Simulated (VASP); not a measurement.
# CdTe (space group P3_121): computed properties

Method: PBEsol GGA, VASP's PBE PAW potentials (set 64) (plane waves; VASP).

```
Item                                                                                               Result
---------------------------------------------  ----------------------------------------------------------
space group                                                                                  P3_121 (152)
cell                                           a = b = 4.521 Å, c = 10.241 Å, α = β = 90.00°, γ = 120.00°
volume per atom                                                                             30.22 Å³/atom
band gap (over mesh and band path)                                                                0.11 eV
smallest direct gap (over mesh and band path)                                                     0.16 eV
band-edge character                                                                      indirect, A to Γ
density                                                                                        6.59 g/cm³
```

```
CELL_PARAMETERS angstrom
      4.52139     0.00000     0.00000
     -2.26069     3.91564     0.00000
      0.00000     0.00000    10.24059
ATOMIC_POSITIONS crystal
  Cd 0.00000 0.49375 0.66667
  Cd 0.50625 0.50625 0.00000
  Cd 0.49375 0.00000 0.33333
  Te 0.00000 0.49703 0.16667
  Te 0.50297 0.50297 0.50000
  Te 0.49703 0.00000 0.83333
```

Unless said otherwise, spin-orbit coupling is left out, though it shifts the bands of the heavy elements here.

The structure comes from a computed database's CdTe entry (P3_121); how it stands against other phases isn't given here. It was relaxed first, which changed the volume by -7 %. Symmetry was kept, so distortions that lower it aren't found.
